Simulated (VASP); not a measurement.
These are rev-vdW-DF2, VASP's PBE PAW potentials (set 64) (plane waves; VASP) values and carry that method's errors.

The input files of a VASP run:

**INCAR**
```
SIGMA = 0.05   ! width (eV)
ALGO = Normal   ! blocked Davidson
NELM = 100
LREAL = .False.
PREC = Accurate
LCHARG = .False.
LUSE_VDW = .True.
ENCUT = 520
ISMEAR = 0   ! Gaussian
LASPH = .True.
PARAM2 = 0.7114
ZAB_VDW = -1.8867
LWAVE = .False.
PARAM1 = 0.1234568
EDIFF = 1E-7   ! SCF stop (eV)
AGGAC = 0.0
SYSTEM = Mg3Sb2
ICHARG = 11
LORBIT = 11   ! lm-projected
GGA = MK
LMAXMIX = 4
```

File POSCAR:
```
Mg3Sb2
14.4771380
  0.1580504083  -0.2737513484   0.0000000000
  0.1580504083   0.2737513484   0.0000000000
  0.0000000000   0.0000000000   0.5000000005
Mg Sb
3 2
Cartesian
  0.0000000000   0.0000000000   0.0000000000
  0.1580504083   0.0912506320   0.3163228540
  0.1580504083  -0.0912506320   0.1836771464
  0.1580504083   0.0912506320   0.1127272761
  0.1580504083  -0.0912506320   0.3872727244
```

### KPOINTS
```
k-points along high-symmetry lines
10
Line-mode
Reciprocal
  0.000000   0.000000   0.000000 ! GAMMA
  0.500000  -0.000000   0.000000 ! M

  0.500000  -0.000000   0.000000 ! M
  0.333333   0.333333   0.000000 ! K

  0.333333   0.333333   0.000000 ! K
  0.000000   0.000000   0.000000 ! GAMMA

  0.000000   0.000000   0.000000 ! GAMMA
  0.000000   0.000000   0.500000 ! A

  0.000000   0.000000   0.500000 ! A
  0.500000  -0.000000   0.500000 ! L

  0.500000  -0.000000   0.500000 ! L
  0.333333   0.333333   0.500000 ! H

  0.333333   0.333333   0.500000 ! H
  0.000000   0.000000   0.500000 ! A

  0.500000  -0.000000   0.500000 ! L
  0.500000  -0.000000   0.000000 ! M

  0.333333   0.333333   0.500000 ! H
  0.333333   0.333333   0.000000 ! K
```

POTCAR, in this order: Mg Sb (PBE.64 set). Program: vasp_std. Read from the step before: CHGCAR.

Output

### OSZICAR
```
       N       E                     dE             d eps       ncg     rms          rms(c)
DAV:   1     0.536091864788E+02    0.53609E+02   -0.52054E+03  2160   0.100E+03
DAV:   2    -0.267335049941E+01   -0.56283E+02   -0.51825E+02  2628   0.134E+02
DAV:   3    -0.654633074345E+01   -0.38730E+01   -0.35386E+01  2852   0.353E+01
DAV:   4    -0.663336511499E+01   -0.87034E-01   -0.86801E-01  2524   0.523E+00
DAV:   5    -0.663455032049E+01   -0.11852E-02   -0.11851E-02  2588   0.794E-01
DAV:   6    -0.663458034583E+01   -0.30025E-04   -0.30024E-04  2524   0.116E-01
DAV:   7    -0.663458137952E+01   -0.10337E-05   -0.10335E-05  2596   0.209E-02
DAV:   8    -0.663458142074E+01   -0.41221E-07   -0.42100E-07  2380   0.378E-03
   1 F= -.66345814E+01 E0= -.66345778E+01  d E =-.716845E-05
```

**OUTCAR**
```
 val. band max:        4.4041388890   @ k =   0.0000   0.0000   0.0000

 cond. band min:       4.6308070029   @ k =   0.5000   0.0000   0.3333



 k-point     1 :       0.0000    0.0000    0.0000
  band No.  band energies     occupation
      1      -5.9057      2.00000
      2      -4.6703      2.00000
      3      -0.4992      2.00000
      4       3.3070      2.00000
      5       3.3070      2.00000
      6       4.0006      2.00000
      7       4.0006      2.00000
      8       4.4041      1.99916
      9       5.4732      0.00000
     10       5.6323      0.00000
     11       7.4657      0.00000
     12       7.4657      0.00000

 k-point     2 :       0.0556    0.0000    0.0000
  band No.  band energies     occupation
      1      -5.8845      2.00000
      2      -4.6577      2.00000
      3      -0.4725      2.00000
      4       3.0660      2.00000
      5       3.2372      2.00000
      6       3.7498      2.00000
      7       4.0089      2.00000
      8       4.3767      1.99996
      9       5.7370      0.00000
     10       5.8422      0.00000
     11       7.2806      0.00000
     12       7.5144      0.00000

 k-point     3 :       0.1111    0.0000    0.0000
  band No.  band energies     occupation
      1      -5.8213      2.00000
      2      -4.6211      2.00000
      3      -0.3927      2.00000
      4       2.5314      2.00000
      5       3.0683      2.00000
      6       3.2529      2.00000
      7       4.0035      2.00000
      8       4.2890      2.00000
      9       6.1909      0.00000
     10       6.2052      0.00000
     11       7.0650      0.00000
     12       7.6515      0.00000

 k-point     4 :       0.1667    0.0000    0.0000
  band No.  band energies     occupation
      1      -5.7184      2.00000
      2      -4.5653      2.00000
      3      -0.2612      2.00000
      4       1.9212      2.00000
      5       2.7114      2.00000
      6       2.8614      2.00000
      7       3.9540      2.00000
...
```

The density is held fixed in this step, so its total energy and stress have no physical meaning. Unless said otherwise, spin-orbit coupling is left out, though it shifts the bands of the heavy elements here.

The compound is Mg3Sb2 in the a-la2o3 structure. It was relaxed first.
